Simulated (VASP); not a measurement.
Consider the following.

```
NaBr
1.0
    0.00000     3.00907     3.00907
    3.00907     0.00000     3.00907
    3.00907     3.00907     0.00000
Na Br
1 1
Direct
  0.00000   0.00000   0.00000
  0.50000   0.50000   0.50000
```

Level of theory: PBE GGA, VASP's PBE PAW potentials (set 64) (plane waves; VASP). Settings: 480 eV cut-off, 8×8×8 Γ-centred mesh, Gaussian smearing of 0.050 eV, potentials Na_pv Br.

Each row applies one change to this cell, which was relaxed at other settings and keeps the small stress of the first row; at a fixed cut-off the stress holds a Pulay part, so it need not integrate to ΔE exactly. Stress is in GPa, positive when the cell is compressed; gaps are those on the k-mesh, and 0.00 means metallic.

| change | ΔE (meV/atom) | σxx | σyy | σzz | largest shear component, with its sign (GPa) | largest force (eV/Å) | gap (eV) |
|---|---|---|---|---|---|---|---|
| none | 0.0 | 0.14 | 0.14 | 0.14 | 0.00 | 0.000 | 4.09 |
| atom 1 (Na) moved by 0.050 Å along y | 0.6 | 0.14 | 0.20 | 0.14 | 0.00 | 0.052 | 4.09 |
| atom 2 (Br) moved by -0.200 Å along z | 11.2 | 0.08 | 0.08 | 1.17 | 0.00 | 0.243 | 4.10 |
| shear strain γ_xz = -0.5 % | 0.0 | 0.14 | 0.14 | 0.14 | 0.05 | 0.000 | 4.08 |
| shear strain γ_xz = +1.0 % | 0.1 | 0.14 | 0.14 | 0.14 | -0.10 | 0.000 | 4.07 |
| biaxial strain of +4.0 % in the yz plane | 9.1 | -0.61 | -1.38 | -1.38 | 0.00 | 0.000 | 3.87 |
| biaxial strain of -1.0 % in the xz plane | 1.5 | 0.68 | 0.35 | 0.68 | 0.00 | 0.000 | 4.14 |
| uniaxial strain of +1.0 % along z | 0.0 | 0.04 | 0.04 | -0.24 | 0.00 | 0.000 | 4.06 |
| isotropic strain of +2.0 % | 3.9 | -0.91 | -0.91 | -0.91 | 0.00 | 0.000 | 3.93 |

Failed runs are left out, and for metals the shear rows, which the mesh's noise covers.

The compound is NaBr in the rock salt structure.
